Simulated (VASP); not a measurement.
Level of theory: r2SCAN meta-GGA, VASP's PBE PAW potentials (set 64) (plane waves; VASP).

VASP ran on this input.

**INCAR**
```
ALGO = Normal   ! blocked Davidson
LMIXTAU = .True.
ENCUT = 520
ISMEAR = 0   ! Gaussian
PREC = Accurate
EDIFF = 1E-8
LMAXMIX = 4
SIGMA = 0.05
METAGGA = R2SCAN
LWAVE = .False.
ISIF = 2   ! forces and stress, cell fixed
NSW = 30   ! most ionic steps
NELM = 100
LCHARG = .False.
IBRION = 1   ! quasi-Newton
LASPH = .True.   ! aspherical one-centre terms
EDIFFG = -0.001   ! ionic stop
LREAL = .False.   ! projection in real space or not
SYSTEM = SnO
```

**POSCAR**
```
SnO
1
    3.8140760974     0.0000000000     0.0000000000
    0.0000000000     3.8140760974     0.0000000000
    0.0000000000     0.0000000000     4.8983924473
Sn O
2 2
Direct
  0.5000000000   0.0000000000   0.7648934729
  0.0000000000   0.5000000000   0.2351065271
  0.5000000000   0.5000000000   0.0000000000
  0.0000000000   0.0000000000   1.0000000000
```

KPOINTS:
```
Automatic mesh
0
Gamma
5 5 4
0 0 0
```

POTCAR, in this order: Sn_d O (PBE.64 set). Program: vasp_std.

The run wrote:

File OSZICAR:
```
       N       E                     dE             d eps       ncg     rms          rms(c)
DAV:   1     0.366919578652E+03    0.36692E+03   -0.21134E+04   864   0.261E+03
DAV:   2    -0.215025072964E+02   -0.38842E+03   -0.38225E+03   944   0.594E+02
DAV:   3    -0.767018584460E+02   -0.55199E+02   -0.54577E+02   992   0.198E+02
DAV:   4    -0.791019588007E+02   -0.24001E+01   -0.23958E+01  1024   0.454E+01
DAV:   5    -0.791664227481E+02   -0.64464E-01   -0.64449E-01  1080   0.769E+00    0.110E+01
DAV:   6    -0.686601202637E+02    0.10506E+02   -0.16225E+01  1312   0.554E+01    0.409E+00
DAV:   7    -0.662710828691E+02    0.23890E+01   -0.23880E+00   904   0.109E+01    0.251E+00
DAV:   8    -0.695523965522E+02   -0.32813E+01   -0.13529E+00   960   0.116E+01    0.984E-01
DAV:   9    -0.667342383401E+02    0.28182E+01   -0.59565E-01   880   0.618E+00    0.416E-01
DAV:  10    -0.668907261393E+02   -0.15649E+00   -0.15662E-01   968   0.322E+00    0.324E-01
DAV:  11    -0.668466360248E+02    0.44090E-01   -0.36328E-02   992   0.159E+00    0.203E-01
DAV:  12    -0.668981938787E+02   -0.51558E-01   -0.22514E-02  1032   0.130E+00    0.863E-02
DAV:  13    -0.669016046294E+02   -0.34108E-02   -0.53465E-03  1192   0.833E-01    0.530E-02
DAV:  14    -0.669022698269E+02   -0.66520E-03   -0.95245E-04  1304   0.272E-01    0.181E-02
DAV:  15    -0.669028486072E+02   -0.57878E-03   -0.17346E-04   992   0.125E-01    0.155E-02
DAV:  16    -0.669029352353E+02   -0.86628E-04   -0.23562E-04  1080   0.159E-01    0.399E-03
DAV:  17    -0.669030156181E+02   -0.80383E-04   -0.41097E-05   928   0.611E-02    0.266E-03
DAV:  18    -0.669030119843E+02    0.36337E-05   -0.12745E-06  1056   0.115E-02    0.185E-03
DAV:  19    -0.669030224071E+02   -0.10423E-04   -0.82864E-06  1120   0.305E-02    0.225E-03
DAV:  20    -0.669030227730E+02   -0.36584E-06   -0.40897E-07  1144   0.616E-03    0.141E-03
DAV:  21    -0.669030229036E+02   -0.13068E-06   -0.10731E-07   928   0.295E-03    0.667E-04
DAV:  22    -0.669030229789E+02   -0.75231E-07   -0.93340E-08   976   0.242E-03    0.164E-04
DAV:  23    -0.669030229945E+02   -0.15624E-07   -0.15390E-08   648   0.139E-03    0.378E-05
DAV:  24    -0.669030230055E+02   -0.10982E-07   -0.55523E-09   600   0.708E-04    0.546E-05
DAV:  25    -0.669030230123E+02   -0.68394E-08   -0.79062E-10   488   0.284E-04
   1 F= -.66903023E+02 E0= -.66903023E+02  d E =-.669030E+02
       N       E                     dE             d eps       ncg     rms          rms(c)
DAV:   1    -0.669030180150E+02    0.49905E-05   -0.26871E-03  1056   0.322E-01    0.128E-02
DAV:   2    -0.669030277335E+02   -0.97185E-05   -0.83840E-05  1216   0.786E-02    0.411E-03
DAV:   3    -0.669030290865E+02   -0.13530E-05   -0.32108E-06  1008   0.164E-02    0.278E-03
DAV:   4    -0.669030292109E+02   -0.12443E-06   -0.63374E-07  1104   0.763E-03    0.122E-03
DAV:   5    -0.669030293564E+02   -0.14546E-06   -0.51309E-07  1048   0.630E-03    0.442E-04
DAV:   6    -0.669030294247E+02   -0.68281E-07   -0.15382E-07   896   0.360E-03    0.225E-04
DAV:   7    -0.669030294253E+02   -0.64483E-09   -0.67905E-09   760   0.850E-04
   2 F= -.66903029E+02 E0= -.66903029E+02  d E =-.641301E-05
```

File OUTCAR:
```
------------------------ aborting loop because EDIFF is reached ----------------------------------------
  FORCE on cell =-STRESS in cart. coord.  units (eV):
  Direction    XX          YY          ZZ          XY          YZ          ZX
  --------------------------------------------------------------------------------------
  Total        0.0059459      0.0059459      0.0578935      0.0000000      0.0000000      0.0000000
  in kB        0.1336890      0.1336890      1.3016912      0.0000000      0.0000000      0.0000000
  external PRESSURE =       0.5230231 kB  Pullay stress =       0.0000000 kB
  volume of cell :       71.26
      direct lattice vectors                 reciprocal lattice vectors
     3.814076097  0.000000000  0.000000000     0.262186693  0.000000000  0.000000000
     0.000000000  3.814076097  0.000000000     0.000000000  0.262186693  0.000000000
     0.000000000  0.000000000  4.898392447     0.000000000  0.000000000  0.204148608
 POSITION                                       TOTAL-FORCE (eV/Angst)
 -----------------------------------------------------------------------------------
      1.90704      0.00000      3.74727        -0.000000      0.000000      0.000200
      0.00000      1.90704      1.15112         0.000000      0.000000     -0.000200
      1.90704      1.90704      0.00000        -0.000000      0.000000      0.000000
      0.00000     -0.00000      0.00000        -0.000000     -0.000000      0.000000
 -----------------------------------------------------------------------------------
    total drift:                                0.000000      0.000000     -0.000000
  FREE ENERGIE OF THE ION-ELECTRON SYSTEM (eV)
  ---------------------------------------------------
  free  energy   TOTEN  =       -66.9030294253 eV

  energy  without entropy=      -66.9030294253  energy(sigma->0) =      -66.90302943

 reached required accuracy - stopping structural energy minimisation
```
(Selected blocks of OUTCAR.)

File CONTCAR:
```
SnO
   1.00000000000000
     3.8140760974000001    0.0000000000000000    0.0000000000000000
     0.0000000000000000    3.8140760974000001    0.0000000000000000
     0.0000000000000000    0.0000000000000000    4.8983924473000000
  Sn              O
     2     2
Direct
     0.5000000000000000    0.0000000000000000    0.7649998595717936
     0.0000000000000000    0.5000000000000000    0.2350001404282064
     0.5000000000000000    0.5000000000000000    0.0000000000000000
     0.0000000000000000   -0.0000000000000000    0.0000000000000000
```

File OUTCAR:
```
 val. band max:        6.9422826309   @ k =   0.0000   0.0000   0.0000

 cond. band min:       7.6470617002   @ k =   0.4000   0.4000   0.0000


 Fermi energy:         7.1722405650

 k-point     1 :       0.0000    0.0000    0.0000
  band No.  band energies     occupation
      1     -15.9687      2.00000
      2     -15.4239      2.00000
      3     -15.4097      2.00000
      4     -15.4097      2.00000
      5     -15.3649      2.00000
      6     -15.3412      2.00000
      7     -15.3199      2.00000
      8     -15.3116      2.00000
      9     -15.2845      2.00000
     10     -15.2845      2.00000
     11     -14.5312      2.00000
     12     -11.8608      2.00000
     13      -1.0141      2.00000
     14       0.0576      2.00000
     15       0.3006      2.00000
     16       0.3006      2.00000
     17       3.1119      2.00000
     18       3.4148      2.00000
     19       3.4148      2.00000
     20       6.9423      2.00000
     21       9.3081      0.00000
     22      11.4401      0.00000
     23      11.8838      0.00000
     24      11.8838      0.00000

 k-point     2 :       0.2000    0.0000    0.0000
  band No.  band energies     occupation
      1     -15.9467      2.00000
      2     -15.5249      2.00000
      3     -15.4031      2.00000
      4     -15.4009      2.00000
      5     -15.3964      2.00000
      6     -15.3684      2.00000
      7     -15.3276      2.00000
      8     -15.3184      2.00000
      9     -15.2925      2.00000
     10     -15.2712      2.00000
     11     -14.1595      2.00000
     12     -12.0560      2.00000
     13      -1.1388      2.00000
     14       0.0710      2.00000
     15       0.5204      2.00000
     16       0.5612      2.00000
     17       2.6414      2.00000
     18       3.0685      2.00000
     19       3.1422      2.00000
     20       6.6658      2.00000
     21      10.1954      0.00000
     22      10.3273      0.00000
     23      12.1346      0.00000
     24      12.1450      0.00000
...
```

Unless said otherwise, spin-orbit coupling is left out, though it shifts the bands of the heavy elements here.

The compound is SnO in the litharge structure. This run relaxes the ions in a fixed cell. The band edges printed are only those on the 5 × 5 × 4 mesh, which misses M (0.5, 0.5, 0), where the conduction band of SnO has its minimum, so the gap read from them is too wide for this level. Symmetry was kept, so distortions that lower it aren't found. The start is the result of an earlier pass.
